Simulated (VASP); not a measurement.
Output of a VASP run:

OSZICAR:
```
...
DAV:   5    -0.564520833132E+01   -0.12349E-03   -0.12349E-03  1761   0.293E-01    0.115E+01
DAV:   6    -0.533652164499E+01    0.30869E+00   -0.60778E-01  1846   0.129E+01    0.827E+00
DAV:   7    -0.531540370777E+01    0.21118E-01   -0.17747E-01  1511   0.373E+00    0.279E+00
DAV:   8    -0.531157738522E+01    0.38263E-02   -0.28379E-02  1536   0.257E+00    0.256E-01
DAV:   9    -0.531124190032E+01    0.33548E-03   -0.23082E-03  1621   0.788E-01    0.817E-02
DAV:  10    -0.531122675412E+01    0.15146E-04   -0.11983E-04  1601   0.113E-01    0.300E-02
DAV:  11    -0.531122984338E+01   -0.30893E-05   -0.50808E-05  1596   0.106E-01    0.179E-02
DAV:  12    -0.531122567791E+01    0.41655E-05   -0.15723E-05  1586   0.672E-02    0.341E-03
DAV:  13    -0.531122576238E+01   -0.84471E-07   -0.14238E-06   955   0.934E-03
   1 F= 0.87792755E+00 E0= 0.87787032E+00  d E =0.877928E+00
       N       E                     dE             d eps       ncg     rms          rms(c)
DAV:   1    -0.135808832799E+02   -0.82697E+01   -0.17055E+02  1661   0.176E+02    0.277E+01
DAV:   2    -0.418426179816E+01    0.93966E+01   -0.29769E+01  1541   0.813E+01    0.550E+00
DAV:   3    -0.370435587378E+01    0.47991E+00   -0.14964E+00  1561   0.111E+01    0.354E+00
DAV:   4    -0.360666075750E+01    0.97695E-01   -0.15456E-01  1551   0.238E+00    0.190E+00
DAV:   5    -0.359775035279E+01    0.89104E-02   -0.10058E-02  1706   0.132E+00    0.852E-01
DAV:   6    -0.359758774444E+01    0.16261E-03   -0.44841E-03  1606   0.647E-01    0.138E-01
DAV:   7    -0.359763640585E+01   -0.48661E-04   -0.37103E-04  1736   0.257E-01    0.843E-02
DAV:   8    -0.359763506977E+01    0.13361E-05   -0.33221E-05  1501   0.547E-02    0.218E-02
DAV:   9    -0.359763430642E+01    0.76335E-06   -0.42397E-06  1541   0.264E-02
   2 F= 0.12968853E+01 E0= 0.12968873E+01  d E =0.418958E+00
       N       E                     dE             d eps       ncg     rms          rms(c)
DAV:   1    -0.861165278913E+01   -0.50140E+01   -0.75845E+01  1496   0.125E+02    0.214E+01
DAV:   2    -0.548259216688E+01    0.31291E+01   -0.72255E+00  1526   0.450E+01    0.107E+01
DAV:   3    -0.510309026976E+01    0.37950E+00   -0.67087E-01  1621   0.104E+01    0.960E+00
DAV:   4    -0.498755654730E+01    0.11553E+00   -0.14066E-01  1511   0.330E+00    0.245E+00
DAV:   5    -0.498065390018E+01    0.69026E-02   -0.95969E-03  1571   0.132E+00    0.549E-01
DAV:   6    -0.498035688170E+01    0.29702E-03   -0.26163E-03  1501   0.563E-01    0.147E-01
DAV:   7    -0.498040672343E+01   -0.49842E-04   -0.28438E-04  1671   0.178E-01    0.101E-01
DAV:   8    -0.498040798142E+01   -0.12580E-05   -0.11153E-05  1551   0.444E-02    0.150E-02
DAV:   9    -0.498040827657E+01   -0.29515E-06   -0.30479E-06  1485   0.246E-02
   3 F= 0.74766808E+00 E0= 0.74761405E+00  d E =-.130259E+00
       N       E                     dE             d eps       ncg     rms          rms(c)
DAV:   1    -0.496395678842E+01    0.16451E-01   -0.32805E-02  1561   0.253E+00    0.286E-01
DAV:   2    -0.496245129782E+01    0.15055E-02   -0.35333E-03  1576   0.105E+00    0.132E-01
DAV:   3    -0.496230172265E+01    0.14958E-03   -0.43166E-04  1586   0.245E-01    0.122E-01
DAV:   4    -0.496228307042E+01    0.18652E-04   -0.51123E-05  1571   0.830E-02    0.910E-03
DAV:   5    -0.496228044032E+01    0.26301E-05   -0.14561E-05  1566   0.687E-02    0.893E-03
DAV:   6    -0.496228040311E+01    0.37209E-07   -0.18610E-06   743   0.173E-02
   4 F= 0.74735760E+00 E0= 0.74730420E+00  d E =-.130570E+00
```

**OUTCAR**
```
------------------------ aborting loop because EDIFF is reached ----------------------------------------
  FORCE on cell =-STRESS in cart. coord.  units (eV):
  Direction    XX          YY          ZZ          XY          YZ          ZX
  --------------------------------------------------------------------------------------
  Total        5.6805541      5.6805541      5.6805541      0.0000000      0.0000000      0.0000000
  in kB      198.9812361    198.9812361    198.9812361      0.0000000      0.0000000      0.0000000
  external PRESSURE =      -1.0187639 kB  Pullay stress =     200.0000000 kB
  volume of cell :       45.74
      direct lattice vectors                 reciprocal lattice vectors
     0.000000000  2.838483594  2.838483594    -0.176150393  0.176150393  0.176150393
     2.838483594 -0.000000000  2.838483594     0.176150393 -0.176150393  0.176150393
     2.838483594  2.838483594  0.000000000     0.176150393  0.176150393 -0.176150393
  FREE ENERGIE OF THE ION-ELECTRON SYSTEM (eV)
  ---------------------------------------------------
  free  energy   TOTEN  =        -4.9622804031 eV

  energy  without entropy=       -4.9624405900  energy(sigma->0) =       -4.96233380
  enthalpy is  TOTEN    =         0.7473575978 eV   P V=        5.7096380009

 reached required accuracy - stopping structural energy minimisation
```
(Selected blocks of OUTCAR.)

POSCAR:
```
HgSe
1
    0.0000000000     2.9158193291     2.9158193291
    2.9158193291     0.0000000000     2.9158193291
    2.9158193291     2.9158193291     0.0000000000
Hg Se
1 1
Direct
  0.0000000000   0.0000000000   0.0000000000
  0.2500000000   0.2500000000   0.2500000000
```

Task: Write an INCAR and KPOINTS that could have produced this output.

Result: One answer among several that fit: the input of the run itself, LDA (Ceperley-Alder, Perdew-Zunger), plane waves, VASP's LDA PAW potentials (set 64).

### INCAR
```
SYSTEM = HgSe
NELM = 100
ISMEAR = 1
LMAXMIX = 6
EDIFF = 1E-6   ! SCF stop (eV)
LASPH = .TRUE.
NSW = 40
ENCUT = 500
PREC = Accurate
IBRION = 2
ALGO = Normal   ! blocked Davidson
LCHARG = .FALSE.
LWAVE = .FALSE.
LREAL = .FALSE.
SIGMA = 0.1   ! width (eV)
PSTRESS = 200   ! kbar
ISIF = 3   ! ions, shape and volume
EDIFFG = -0.02   ! ionic stop
```

File KPOINTS:
```
Automatic mesh
0
Gamma
11 11 11
0 0 0
```

POTCAR, in this order: Hg Se (LDA.64 set). Program: vasp_std.

Energy and stress use the plane-wave basis of the starting cell.

The compound is HgSe in the zinc blende structure. This run relaxes it under an external pressure of 20 GPa. Symmetry was kept, so distortions that lower it aren't found.
